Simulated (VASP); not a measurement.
# A VASP 6.6.1 single-point calculation on LuScO₃

INCAR

```
ENCUT = 520
LMAXMIX = 4
NSW = 0
LDAUL = -1 2 -1
LDAUJ = 0 0 0
LDAU = .TRUE.
LWAVE = .FALSE.
LASPH = .TRUE.
LCHARG = .FALSE.
NELMIN = 8
ISIF = 2
SIGMA = 0.02
LDAUTYPE = 2
ISMEAR = -1
METAGGA = M06L
LDAUU = 0 2.0 0
EDIFF = 1E-7
NELM = 120
IBRION = -1
PREC = Accurate
LREAL = .FALSE.
NBANDS = 27
```

KPOINTS

```
KPOINTS created by Atomic Simulation Environment
0
Gamma
6 6 6
0 0 0
```

POSCAR

```
Lu Sc O
 1.0000000000000000
     4.1242209388999997    0.0000000000000000    0.0000000000000000
     0.0000000000000000    4.1242209388999997    0.0000000000000000
     0.0000000000000000    0.0000000000000000    3.9117887730000001
 Lu  Sc  O
   1   1   3
Cartesian
  0.0000000000000000  0.0000000000000000  0.0000000000000000
  2.0621104694499994  2.0621104694499994  1.9558943865000000
  2.0621104694499994  2.0621104694499994  0.0000000000000000
  2.0621104694499994  0.0000000000000000  1.9558943865000000
  0.0000000000000000  2.0621104694499994  1.9558943865000000
```

The recommended PBE PAW datasets give the neutral cell 38 valence electrons.

Command

```
mpirun -np 1 vasp_std
```

OSZICAR

```
N       E                     dE             d eps       ncg     rms          rms(c)
DAV:   1    -0.467273236773E+11   -0.46727E+11   -0.39836E+11  4320   0.232E+09
DAV:   2    -0.702296082854E+11   -0.23502E+11   -0.22808E+11  4320   0.136E+10
DAV:   3    -0.756883926646E+11   -0.54588E+10   -0.52274E+10  4320   0.563E+09
DAV:   4    -0.769764599714E+11   -0.12881E+10   -0.11992E+10  4272   0.310E+09
DAV:   5    -0.774903056814E+11   -0.51385E+09   -0.47682E+09  4253   0.195E+09    0.179E+02
DAV:   6     0.518953735968E+03    0.77490E+11   -0.14700E+05  3659   0.109E+03    0.415E+03
DAV:   7    -0.394252616204E+04   -0.44615E+04   -0.46315E+04  4075   0.860E+02    0.285E+02
DAV:   8     0.697069665133E+02    0.40122E+04   -0.41933E+04  2175   0.195E+03    0.740E+02
DAV:   9    -0.474290818787E+04   -0.48126E+04   -0.45035E+04  4302   0.777E+02    0.116E+03
DAV:  10     0.278681796873E+03    0.50216E+04   -0.38057E+04  2633   0.206E+03    0.114E+03
...
DAV:  82    -0.786314857841E+02   -0.42245E-01   -0.18688E-02  2348   0.654E-01    0.660E-01
DAV:  83    -0.785907993071E+02    0.40686E-01   -0.27597E-02  2476   0.849E-01    0.611E-01
DAV:  84    -0.785940688038E+02   -0.32695E-02   -0.16259E-03  3294   0.329E-01    0.642E-01
DAV:  85    -0.786045761982E+02   -0.10507E-01   -0.15969E-03  3016   0.334E-01    0.643E-01
DAV:  86    -0.786117048684E+02   -0.71287E-02   -0.65659E-03  3015   0.682E-01    0.633E-01
DAV:  87    -0.786184519861E+02   -0.67471E-02   -0.28254E-03  3169   0.525E-01    0.699E-01
DAV:  88    -0.786380568438E+02   -0.19605E-01   -0.86507E-03  2545   0.733E-01    0.713E-01
DAV:  89    -0.786182978714E+02    0.19759E-01   -0.35420E-03  2536   0.376E-01    0.712E-01
DAV:  90    -0.786312905498E+02   -0.12993E-01   -0.14531E-03  2645   0.303E-01    0.732E-01
   1 F= -.78631291E+02 E0= -.78631291E+02  d E =-.937314E-14
```

Standard output (part)

```
POSCAR found type information on POSCAR LuScO
 POSCAR found :  3 types and       5 ions
 LDA part: xc-table for (None), standard interpolation
 POSCAR, INCAR and KPOINTS ok, starting setup
 WAVECAR not read
 entering main loop
 hard stop encountered!  aborting job ...
|     The electronic self-consistency was not achieved in the given           |
|     number of steps (NELM). The forces and other quantities evaluated       |
|     might not be reliable so examine the results carefully. If you find     |
|     spurious results, we suggest increasing NELM, if you were close to      |
|     convergence or switching to a different ALGO or adjusting the           |
|     density mixing parameters otherwise.                                    |
 soft stop encountered!  aborting job ...
 deleting file STOPCAR
```

It was cut off at its time limit.

The run took about 15 min on one core of a shared host (Intel Xeon Platinum 8488C) and held 0.24 GiB at most.
